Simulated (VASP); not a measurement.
CsBr (CsCl type) is relaxed at rising pressure, each step from the one before. Symmetry mostly holds the structure type, and other phases were not tried. The mesh follows the cell, and a change of mesh leaves a small step in the series.

Input:

```cif
data_BrCs
_chemical_formula_sum 'Cs1 Br1'
_space_group_name_H-M_alt 'Pm-3m'
_space_group_IT_number 221
_space_group_name_Hall '-P 4 2 3'
_cell_length_a 4.24817
_cell_length_b 4.24817
_cell_length_c 4.24817
_cell_angle_alpha 90.000
_cell_angle_beta 90.000
_cell_angle_gamma 90.000
loop_
_atom_site_label
_atom_site_type_symbol
_atom_site_symmetry_multiplicity
_atom_site_Wyckoff_symbol
_atom_site_fract_x
_atom_site_fract_y
_atom_site_fract_z
_atom_site_occupancy
Cs1 Cs 1 a 0.00000 0.00000 0.00000 1
Br1 Br 1 b 0.50000 0.50000 0.50000 1
```

Level of theory: PBEsol GGA, VASP's PBE PAW potentials (set 64) (plane waves; VASP). Run with 500 eV cut-off, 6×6×6 Γ-centred mesh, Gaussian smearing of 0.050 eV, potentials Cs_sv Br.

Unless said otherwise, spin-orbit coupling is left out, though it shifts the bands of the heavy elements here.

| P (GPa) | V (Å³/atom) | H − H(0) (eV/atom) | space group | gap on the mesh (eV) | k-mesh |
|---|---|---|---|---|---|
| 0 | 38.33 | 0.000 | Pm-3m | 4.42 | 6×6×6 |
| 5 | 31.69 | 1.074 | Pm-3m | 4.32 | 7×7×7 |
| 10 | 28.61 | 2.011 | Pm-3m | 3.97 | 7×7×7 |
| 20 | 25.18 | 3.678 | Pm-3m | 3.37 | 7×7×7 |
| 30 | 23.10 | 5.180 | Pm-3m | 2.85 | 7×7×7 |
| 45 | 21.01 | 7.238 | Pm-3m | 2.17 | 8×8×8 |

Pressures at which the relaxation failed are left out.

The compound is CsBr in the CsCl type structure.
